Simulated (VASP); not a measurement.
VASP ran on this input.

INCAR:
```
SYSTEM = TlCl
PREC = Accurate
ENCUT = 400
EDIFF = 1E-6
NELM = 100
ALGO = Normal
LREAL = .FALSE.
LASPH = .TRUE.
ISMEAR = 0
SIGMA = 0.05
GGA = PE
LMAXMIX = 4
LWAVE = .FALSE.
LCHARG = .FALSE.
ISIF = 2
ICHARG = 11
```

### KPOINTS
```
Automatic mesh
0
Gamma
5 5 5
0 0 0
```

POSCAR:
```
TlCl
1
    3.9168000000     0.0000000000     0.0000000000
    0.0000000000     3.9168000000     0.0000000000
    0.0000000000     0.0000000000     3.9168000000
Tl Cl
1 1
Direct
  0.0000000000   0.0000000000   0.0000000000
  0.5000000000   0.5000000000   0.5000000000
```

POTCAR, in this order: Tl_d Cl (PBE.64 set). Program: vasp_std.

The resulting files:

**standard output**
```
 POSCAR found type information on POSCAR TlCl
 POSCAR found :  2 types and       2 ions
 Reading from existing POTCAR
 Reading from existing POTCAR
 LDA part: xc-table for (Slater+PW92), standard interpolation
 WARNING: stress and forces are not correct
 POSCAR, INCAR and KPOINTS ok, starting setup
 WAVECAR not read
 WARNING: CHGCAR is incomplete

 -----------------------------------------------------------------------------
|                                                                             |
|     EEEEEEE  RRRRRR   RRRRRR   OOOOOOO  RRRRRR      ###     ###     ###     |
|     E        R     R  R     R  O     O  R     R     ###     ###     ###     |
|     E        R     R  R     R  O     O  R     R     ###     ###     ###     |
|     EEEEE    RRRRRR   RRRRRR   O     O  RRRRRR       #       #       #      |
|     E        R   R    R   R    O     O  R   R                               |
|     E        R    R   R    R   O     O  R    R      ###     ###     ###     |
|     EEEEEEE  R     R  R     R  OOOOOOO  R     R     ###     ###     ###     |
|                                                                             |
|     ICHARG>10                                                               |
|                                                                             |
|       ---->  I REFUSE TO CONTINUE WITH THIS SICK JOB ... BYE!!! <----       |
|                                                                             |
 -----------------------------------------------------------------------------
```

**Question.** Read input and log: which fault does this run have?
A. the mesh has unequal divisions along equivalent axes and breaks the lattice's symmetry
B. ICHARG = 11 asks for a fixed density, but there is no CHGCAR
C. EDIFF is too loose for the force threshold
D. molecular dynamics (IBRION = 0) was asked for without POTIM

**Answer.** B, ICHARG = 11 asks for a fixed density, but there is no CHGCAR. VASP stops with an error: ERROR: charge density could not be read from file CHGCAR for ICHARG>10 ----> I REFUSE TO CONTINUE WITH THIS SICK JOB ... BYE!!! <----

To mend it, run self-consistently first and keep its CHGCAR, or remove ICHARG. The plain static run on this cell (PBE GGA, plane waves, VASP's PBE PAW potentials (set 64)) converges, and its OSZICAR ends with
```
   1 F= -.60154299E+01 E0= -.60154299E+01  d E =-.104715E-14
```

The compound is TlCl in the CsCl type structure. The cell was not relaxed at this level.
